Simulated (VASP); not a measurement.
Output of a VASP run:

OUTCAR:
```
 ion  position               nearest neighbor table
   1  0.945  0.000  0.655-   8 2.03   8 2.03   7 2.05
   2  0.514  0.500  0.605-   8 2.10   7 2.12   7 2.12  10 2.15
   3  0.013  0.000  0.533-   9 2.10  10 2.12  10 2.12   7 2.13
   4  0.513  0.500  0.467-  10 2.10   9 2.12   9 2.12  12 2.13
   5  0.014  0.000  0.395-  11 2.10  12 2.12  12 2.12   9 2.15
   6  0.445  0.500  0.345-  11 2.03  11 2.03  12 2.05
   7  0.263  0.000  0.602-   1 2.05   2 2.12   2 2.12   3 2.13
   8  0.752  0.500  0.674-   1 2.03   1 2.03   2 2.10
   9  0.261  0.000  0.465-   3 2.10   4 2.12   4 2.12   5 2.15
  10  0.761  0.500  0.535-   4 2.10   3 2.12   3 2.12   2 2.15
  11  0.252  0.000  0.326-   6 2.03   6 2.03   5 2.10
  12  0.763  0.500  0.398-   6 2.05   5 2.12   5 2.12   4 2.13
  LATTYP: Found a simple orthorhombic cell.
 ALAT       =     3.4489090980
 B/A-ratio  =     1.4142135724
 C/A-ratio  =     7.3558939601
 Subroutine PRICEL returns:
 Original cell was already a primitive cell.
 Subroutine GETGRP returns: Found  4 space group operations
The static configuration has the point symmetry C_1h.
 The point group associated with its full space group is C_2v.
The dynamic configuration has the point symmetry C_1h.
 Subroutine INISYM returns: Found  4 space group operations
 Subroutine IBZKPT returns following result:
 Found     12 irreducible k-points:

 Following reciprocal coordinates:
            Coordinates               Weight
  0.000000  0.000000  0.000000      1.000000
  0.250000  0.000000  0.000000      2.000000
  0.500000  0.000000  0.000000      1.000000
  0.000000  0.166667  0.000000      2.000000
  0.250000  0.166667  0.000000      4.000000
  0.500000  0.166667  0.000000      2.000000
  0.000000  0.333333  0.000000      2.000000
  0.250000  0.333333  0.000000      4.000000
  0.500000  0.333333  0.000000      2.000000
  0.000000  0.500000  0.000000      1.000000
  0.250000  0.500000  0.000000      2.000000
  0.500000  0.500000  0.000000      1.000000
   k-points           NKPTS =     12   k-points in BZ     NKDIM =     12   number of bands    NBANDS=     31
   number of dos      NEDOS =    301   number of ions     NIONS =     12
   total plane-waves  NPLWV =  54432
   dimension x,y,z NGX =    24 NGY =   18 NGZ =  126
   dimension x,y,z NGXF=    48 NGYF=   36 NGZF=  252
   ions per type =               6   6
   PREC   = normal    normal or accurate (medium, high low for compatibility)
   ISTART =      1    job   : 0-new  1-cont  2-samecut
   ICHARG =      0    charge: 1-file 2-atom 10-const
   ISPIN  =      1    spin polarized calculation?
   LNONCOLLINEAR =      F non collinear calculations
   LSORBIT =      F    spin-orbit coupling
   INIWAV =      1    electr: 0-lowe 1-rand  2-diag
   ENCUT  =  400.0 eV  29.40 Ry    5.42 a.u.   7.95  5.62 41.37*2*pi/ulx,y,z
   NELM   =    100;   NELMIN=  4; NELMDL=  0     # of ELM steps
   EDIFF  = 0.1E-05   stopping-criterion for ELM
   LREAL  =      F    real-space projection
   NLSPLINE    = F    spline interpolate recip. space projectors
   LMAXMIX     =    2 max onsite mixed and CHGCAR
   VOSKOWN=      0    Vosko Wilk Nusair interpolation
   EDIFFG = 0.1E-04   stopping-criterion for IOM
   NSW    =      0    number of steps for IOM
   NBLOCK =      1;   KBLOCK =      1    inner block; outer block
   IBRION =     -1    ionic relax: 0-MD 1-quasi-New 2-CG
   NFREE  =      0    steps in history (QN), initial steepest desc. (CG)
   ISIF   =      2    stress and relaxation
   ISYM   =      2    0-nonsym 1-usesym 2-fastsym
   TEIN   =    0.0    initial temperature
   TEBEG  =    0.0;   TEEND  =   0.0 temperature during run
   SMASS  =  -3.00    Nose mass-parameter (am)
   PSTRESS=    0.0 pullay stress
   NELECT =      48.0000    total number of electrons
   EFERMI =   0.00;   METHOD = LEGACY
   ISMEAR =     0;   SIGMA  =   0.05  broadening in eV -4-tet -1-fermi 0-gaus
   IALGO  =     38    algorithm
   LDIAG  =      T    sub-space diagonalisation (order eigenvalues)
   IMIX   =      4    mixing-type and parameters
     AMIX     =   0.40;   BMIX     =  1.00
     AMIX_MAG =   1.60;   BMIX_MAG =  1.00
...
```

### OSZICAR
```
       N       E                     dE             d eps       ncg     rms          rms(c)
DAV:   1    -0.587827556835E+02   -0.58783E+02   -0.15936E-05   906   0.322E-02    0.902E-03
DAV:   2    -0.587827542627E+02    0.14208E-05   -0.50904E-06   780   0.146E-02    0.402E-03
DAV:   3    -0.587827536576E+02    0.60501E-06   -0.23259E-06   736   0.884E-03    0.212E-03
DAV:   4    -0.587827536798E+02   -0.22134E-07   -0.93143E-07   610   0.528E-03
   1 F= -.58782754E+02 E0= -.58782754E+02  d E =-.156444E-11
```

File OUTCAR:
```
------------------------ aborting loop because EDIFF is reached ----------------------------------------
  FORCE on cell =-STRESS in cart. coord.  units (eV):
  Direction    XX          YY          ZZ          XY          YZ          ZX
  --------------------------------------------------------------------------------------
  Total       -0.4901693     -1.5175719     -0.2174497      0.0000000      0.0000000      0.0000000
  in kB       -1.8401830     -5.6972352     -0.8163448      0.0000000      0.0000000      0.0000000
  external PRESSURE =      -2.7845877 kB  Pullay stress =       0.0000000 kB
  volume of cell :      426.77
      direct lattice vectors                 reciprocal lattice vectors
     4.877494056  0.000000000  0.000000000     0.205023315  0.000000000  0.000000000
     0.000000000  3.448909098  0.000000000     0.000000000  0.289946755  0.000000000
     0.000000000  0.000000000 25.369809603     0.000000000  0.000000000  0.039416930
 POSITION                                       TOTAL-FORCE (eV/Angst)
 -----------------------------------------------------------------------------------
      4.61090      0.00000     16.60593        -0.002878      0.000000     -0.001414
      2.50887      1.72445     15.34195        -0.010346      0.000000      0.008226
      0.06583      0.00000     13.52492        -0.015908      0.000000      0.017163
      2.50457      1.72445     11.84489        -0.015908      0.000000     -0.017163
      0.07012      0.00000     10.02786        -0.010346      0.000000     -0.008226
      2.17215      1.72445      8.76388        -0.002878      0.000000      0.001414
      1.28491      0.00000     15.27324         0.011209      0.000000     -0.012177
      3.66764      1.72445     17.09569         0.015541      0.000000     -0.018572
      1.27497      0.00000     11.80629         0.002382      0.000000     -0.003076
      3.71372      1.72445     13.56352         0.002382      0.000000      0.003076
      1.22889      0.00000      8.27412         0.015541      0.000000      0.018572
      3.72366      1.72445     10.09657         0.011209      0.000000      0.012177
 -----------------------------------------------------------------------------------
    total drift:                               -0.000070      0.000000      0.000001
  FREE ENERGIE OF THE ION-ELECTRON SYSTEM (eV)
  ---------------------------------------------------
  free  energy   TOTEN  =       -58.7827536798 eV

  energy  without entropy=      -58.7827536798  energy(sigma->0) =      -58.78275368

 total charge

# of ion       s       p       d       tot
------------------------------------------
    1        0.414   0.610   0.000   1.024
    2        0.379   0.624   0.000   1.003
    3        0.381   0.631   0.000   1.012
    4        0.381   0.631   0.000   1.012
    5        0.379   0.624   0.000   1.003
    6        0.414   0.610   0.000   1.024
    7        1.306   2.525   0.000   3.831
    8        1.318   2.489   0.000   3.807
    9        1.306   2.515   0.000   3.821
   10        1.306   2.515   0.000   3.821
   11        1.318   2.489   0.000   3.807
   12        1.306   2.525   0.000   3.831
--------------------------------------------------
tot         10.209  18.788   0.000  28.997
```
(Selected blocks of OUTCAR.)

**POSCAR**
```
BeS(110) slab
1
    4.8774940563     0.0000000000     0.0000000000
    0.0000000000     3.4489090980     0.0000000000
    0.0000000000     0.0000000000    25.3698096030
Be S
6 6
Direct
  0.9453422677   0.0000000000   0.6545549417
  0.5143760629   0.5000000000   0.6047326577
  0.0134961245   0.0000000000   0.5331109803
  0.5134961245   0.5000000000   0.4668890197
  0.0143760629   0.0000000000   0.3952673423
  0.4453422677   0.5000000000   0.3454450583
  0.2634362614   0.0000000000   0.6020243210
  0.7519510534   0.5000000000   0.6738597341
  0.2613982302   0.0000000000   0.4653676048
  0.7613982302   0.5000000000   0.5346323952
  0.2519510534   0.0000000000   0.3261402659
  0.7634362614   0.5000000000   0.3979756790
```

Task: Write an INCAR and KPOINTS that could have produced this output.

Result: This is not unique; one that fits is the input of the run itself, PBE GGA, plane waves, VASP's PBE PAW potentials (set 64).

INCAR:
```
# general
SYSTEM = BeS(110) slab
PREC   = Normal
ENCUT  = 400   # plane-wave cut-off (eV)
LREAL  = F
LASPH  = T

# electronic loop
EDIFF  = 1E-6
NELM   = 100   # most electronic steps
NELMIN = 4
ALGO   = Normal   # blocked Davidson

# smearing
ISMEAR = 0   # Gaussian
SIGMA  = 0.05

# functional
GGA    = PE   # PBE

# output
LWAVE  = F
LCHARG = F
LORBIT = 11
LVHAR  = T

# other
LDIPOL = T
IDIPOL = 3
DIPOL  = 0.5 0.5 0.5
```

KPOINTS:
```
Automatic mesh
0
Gamma
4 6 1
0 0 0
```

POTCAR, in this order: Be S (PBE.64 set). Program: vasp_std. Read from the step before: WAVECAR.

The cell is a thin slab with vacuum, built from BeS (zinc blende): (110) face.
